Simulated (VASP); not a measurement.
Level of theory: PBE GGA with spin-orbit coupling, VASP's PBE PAW potentials (set 64) (plane waves; VASP).

VASP input:

**POSCAR**
```
PbI2
1
    2.2800000000    -3.9490760000     0.0000000000
    2.2800000000     3.9490760000     0.0000000000
    0.0000000000     0.0000000000     6.9800000000
Pb I
1 2
Direct
  0.0000000000   0.0000000000   0.0000000000
  0.3333330000   0.6666670000   0.2680000000
  0.6666670000   0.3333330000   0.7320000000
```

**INCAR**
```
ENCUT  =  300   ! plane-wave cut-off (eV)
SIGMA  =  0.02
NELM  =  100   ! most electronic steps
ISIF  =  2   ! forces and stress, cell fixed
GGA_COMPAT  =  F
LNONCOLLINEAR  =  T
GGA  =  PE
MAGMOM  =  9*0.0
ALGO  =  Normal
LASPH  =  T
LREAL  =  F
LWAVE  =  F
ISMEAR  =  -1   ! Fermi-Dirac
LCHARG  =  F
LSORBIT  =  T
EDIFF  =  1E-6   ! SCF stop (eV)
SYSTEM  =  PbI2
LMAXMIX  =  4   ! l cut-off of mixed one-centre charges
PREC  =  Accurate
LORBIT  =  11
```

### KPOINTS
```
Automatic mesh
0
Gamma
4 4 3
0 0 0
```

POTCAR, in this order: Pb_d I (PBE.64 set). Program: vasp_ncl.

Output of the run:

**OSZICAR**
```
       N       E                     dE             d eps       ncg     rms          rms(c)
DAV:   1     0.205887803921E+03    0.20589E+03   -0.87960E+03   648   0.914E+02
DAV:   2     0.124062981420E+02   -0.19348E+03   -0.18903E+03   760   0.295E+02
DAV:   3    -0.846908874575E+01   -0.20875E+02   -0.20708E+02   800   0.113E+02
DAV:   4    -0.932702786244E+01   -0.85794E+00   -0.85628E+00   844   0.294E+01
DAV:   5    -0.935464994273E+01   -0.27622E-01   -0.27619E-01   864   0.454E+00    0.558E+00
DAV:   6    -0.920819105171E+01    0.14646E+00   -0.21018E-01   836   0.434E+00    0.352E+00
DAV:   7    -0.920543029150E+01    0.27608E-02   -0.83057E-02   760   0.158E+00    0.229E+00
DAV:   8    -0.921086201548E+01   -0.54317E-02   -0.10556E-02   884   0.862E-01    0.592E-01
DAV:   9    -0.921092391871E+01   -0.61903E-04   -0.29417E-03   824   0.640E-01    0.146E-01
DAV:  10    -0.921106198408E+01   -0.13807E-03   -0.53981E-04   740   0.134E-01    0.815E-02
DAV:  11    -0.921110322469E+01   -0.41241E-04   -0.50201E-05   808   0.761E-02    0.238E-02
DAV:  12    -0.921113517982E+01   -0.31955E-04   -0.28819E-05   648   0.336E-02    0.927E-03
DAV:  13    -0.921113815553E+01   -0.29757E-05   -0.32080E-06   728   0.123E-02    0.381E-03
DAV:  14    -0.921113866710E+01   -0.51157E-06   -0.52684E-07   456   0.582E-03
   1 F= -.92111387E+01 E0= -.92111387E+01  d E =-.555520E-11  mag=     0.0000     0.0000    -0.0000
```

### OUTCAR
```
------------------------ aborting loop because EDIFF is reached ----------------------------------------
  FORCE on cell =-STRESS in cart. coord.  units (eV):
  Direction    XX          YY          ZZ          XY          YZ          ZX
  --------------------------------------------------------------------------------------
  Total        1.0096775      1.0096776      1.0967538     -0.0000000      0.0000000     -0.0000000
  in kB       12.8699694     12.8699704     13.9798967     -0.0000000      0.0000000     -0.0000000
  external PRESSURE =      13.2399455 kB  Pullay stress =       0.0000000 kB
  volume of cell :      125.69
      direct lattice vectors                 reciprocal lattice vectors
     2.280000000 -3.949076000  0.000000000     0.219298246 -0.126611896  0.000000000
     2.280000000  3.949076000  0.000000000     0.219298246  0.126611896  0.000000000
     0.000000000  0.000000000  6.980000000     0.000000000  0.000000000  0.143266476
  FREE ENERGIE OF THE ION-ELECTRON SYSTEM (eV)
  ---------------------------------------------------
  free  energy   TOTEN  =        -9.2111386671 eV

  energy  without entropy=       -9.2111386671  energy(sigma->0) =       -9.21113867

 total charge

# of ion       s       p       d       tot
------------------------------------------
    1        1.496   0.511   9.831  11.837
    2        1.516   2.763   0.011   4.290
    3        1.516   2.763   0.011   4.290
--------------------------------------------------
tot          4.528   6.037   9.854  20.418

 magnetization (x)

# of ion       s       p       d       tot
------------------------------------------
    1        0.000  -0.000   0.000  -0.000
    2       -0.000  -0.000  -0.000  -0.000
    3       -0.000  -0.000  -0.000  -0.000
--------------------------------------------------
tot         -0.000  -0.000  -0.000  -0.000

 magnetization (y)

# of ion       s       p       d       tot
------------------------------------------
    1        0.000   0.000   0.000   0.000
    2        0.000   0.000   0.000   0.000
    3        0.000   0.000   0.000   0.000
--------------------------------------------------
tot          0.000   0.000   0.000   0.000

 magnetization (z)

# of ion       s       p       d       tot
------------------------------------------
    1        0.000  -0.000  -0.000  -0.000
    2        0.000   0.000   0.000   0.000
    3        0.000   0.000   0.000   0.000
--------------------------------------------------
tot          0.000  -0.000  -0.000  -0.000

 Ion:    1  E_soc:     -0.8002581

 Ion:    2  E_soc:     -0.2778007

 Ion:    3  E_soc:     -0.2778007
```
(Selected blocks of OUTCAR.)

At this cut-off the stress carries a Pulay error, which pulls relaxed volumes low.

The structure is a typed PbI2 crystal (P-3m1). The cell was not relaxed at this level. The run is one of a series of settings (GGA_COMPAT = .FALSE., LNONCOLLINEAR = .TRUE., LSORBIT = .TRUE., MAGMOM = 0.0 0.0 0.0 0.0 0.0 0.0 0.0 0.0 0.0, program vasp_ncl against the base run), some of them coarse on purpose.
